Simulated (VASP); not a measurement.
Method: PBEsol GGA, VASP's PBE PAW potentials (set 64) (plane waves; VASP).

VASP input:

### POSCAR
```
MoS
1
    0.0000000000     2.4468429138     2.4468429138
    2.4468429138    -0.0000000000     2.4468429138
    2.4468429138     2.4468429138     0.0000000000
Mo S
1 1
Direct
  0.0000000000   0.0000000000   0.0000000000
  0.5000000000   0.5000000000   0.5000000000
```

### KPOINTS
```
k-points along high-symmetry lines
15
Line-mode
Reciprocal
  0.000000   0.000000   0.000000 ! GAMMA
  0.500000   0.000000   0.500000 ! X

  0.500000   0.000000   0.500000 ! X
  0.625000   0.250000   0.625000 ! U

  0.375000   0.375000   0.750000 ! K
  0.000000   0.000000   0.000000 ! GAMMA

  0.000000   0.000000   0.000000 ! GAMMA
  0.500000   0.500000   0.500000 ! L

  0.500000   0.500000   0.500000 ! L
  0.500000   0.250000   0.750000 ! W

  0.500000   0.250000   0.750000 ! W
  0.500000   0.000000   0.500000 ! X
```

**INCAR**
```
ALGO  =  Normal
EDIFF  =  1E-7
ENCUT  =  400
GGA  =  PS
ICHARG  =  11
ISMEAR  =  0
LASPH  =  .True.
LCHARG  =  .False.
LMAXMIX  =  4
LORBIT  =  11
LREAL  =  .False.
LWAVE  =  .False.
NELM  =  100
PREC  =  Accurate
SIGMA  =  0.05
SYSTEM  =  MoS
```

POTCAR, in this order: Mo_sv S (PBE.64 set). Program: vasp_std. Read from the step before: CHGCAR.

Output

OSZICAR:
```
       N       E                     dE             d eps       ncg     rms          rms(c)
DAV:   1     0.110871577770E+03    0.11087E+03   -0.97761E+03  2558   0.116E+03
DAV:   2    -0.129822110681E+02   -0.12385E+03   -0.12057E+03  3216   0.316E+02
DAV:   3    -0.156131540112E+02   -0.26309E+01   -0.26143E+01  2820   0.449E+01
DAV:   4    -0.156304366216E+02   -0.17283E-01   -0.17278E-01  2946   0.396E+00
DAV:   5    -0.156305838242E+02   -0.14720E-03   -0.14720E-03  2802   0.352E-01
DAV:   6    -0.156305860289E+02   -0.22047E-05   -0.22053E-05  3000   0.427E-02
DAV:   7    -0.156305860672E+02   -0.38341E-07   -0.37924E-07  2794   0.516E-03
   1 F= -.15630586E+02 E0= -.15629674E+02  d E =-.182476E-02
```

File OUTCAR:
```
 val. band max:       11.5590119515   @ k =   0.5000   0.4107   0.5893

 cond. band min:      11.5872332482   @ k =   0.5000   0.2321   0.7321



 k-point     1 :       0.0000    0.0000    0.0000
  band No.  band energies     occupation
      1     -49.3347      2.00000
      2     -23.4387      2.00000
      3     -23.4387      2.00000
      4     -23.4387      2.00000
      5      -4.5443      2.00000
      6       9.0456      2.00000
      7       9.0456      2.00000
      8       9.0456      2.00000
      9       9.4592      2.00000
     10       9.4592      2.00000
     11       9.4592      2.00000
     12       9.9124      2.00000
     13       9.9124      2.00000
     14      15.7841      0.00000

 k-point     2 :       0.0357    0.0000    0.0357
  band No.  band energies     occupation
      1     -49.3343      2.00000
      2     -23.4418      2.00000
      3     -23.4397      2.00000
      4     -23.4397      2.00000
      5      -4.5174      2.00000
      6       8.5236      2.00000
      7       8.8240      2.00000
      8       8.8240      2.00000
      9       9.4253      2.00000
     10       9.7233      2.00000
     11       9.7233      2.00000
     12       9.9247      2.00000
     13      10.4144      2.00000
     14      15.8988      0.00000

 k-point     3 :       0.0714    0.0000    0.0714
  band No.  band energies     occupation
      1     -49.3333      2.00000
      2     -23.4508      2.00000
      3     -23.4429      2.00000
      4     -23.4429      2.00000
      5      -4.4387      2.00000
      6       7.7411      2.00000
      7       8.5168      2.00000
      8       8.5168      2.00000
      9       9.3273      2.00000
     10       9.9612      2.00000
     11      10.1553      2.00000
     12      10.1553      2.00000
     13      11.1332      2.00000
     14      16.2453      0.00000

 k-point     4 :       0.1071    0.0000    0.1071
  band No.  band energies     occupation
      1     -49.3317      2.00000
...
```

The density is held fixed in this step, so its total energy and stress have no physical meaning. The crystal is a metal in this run: bands cross the Fermi level, and the "val. band max" and "cond. band min" lines give only the highest filled and lowest empty levels among the sampled k-points, not the edges of a gap.

The structure was generated: MoS was put into the rock salt type (Fm-3m), which need not be its known phase. It was relaxed first, which changed the volume by -33 %.
